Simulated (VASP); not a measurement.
Consider the following.

```
SiTe2
1.0
    3.80047     0.00000     0.00000
   -1.90023     3.29130     0.00000
    0.00000     0.00000     7.07909
Si Te
1 2
Cartesian
  0.00000   0.00000   0.00000
  0.00000   2.19420   5.47504
  1.90024   1.09710   1.60405
```
Cell charge +0.5.

Computed with PBE GGA, VASP's PBE PAW potentials (set 64) (plane waves; VASP). Run with NELECT = 15.5, 400 eV cut-off, 8×8×4 Γ-centred mesh, Gaussian smearing of 0.050 eV, potentials Si Te.

The cell is charged, with a uniform compensating background.

Problem. Give the force on each atom (eV/Å).

Solution. 
```json
[
 {"atom": "Si1", "Fx": "0.000", "Fy": "0.000", "Fz": "0.000"},
 {"atom": "Te2", "Fx": "0.000", "Fy": "0.000", "Fz": "-0.514"},
 {"atom": "Te3", "Fx": "0.000", "Fy": "0.000", "Fz": "0.514"}
]
```

Problem. Give the stress tensor in GPa (positive for a compressed cell).

Solution. 
```
-10.95    0.00    0.00
  0.00  -10.95    0.00
  0.00    0.00   -6.76
```
The pressure is its mean diagonal, -9.55 GPa.

The structure comes from a computed database's SiTe2 entry (P-3m1); how it stands against other phases isn't given here. The cell was not relaxed at this level. The run is one of a series of settings (ISMEAR = 0, NELECT = 15.5, SIGMA = 0.05 against the base run), some of them coarse on purpose.
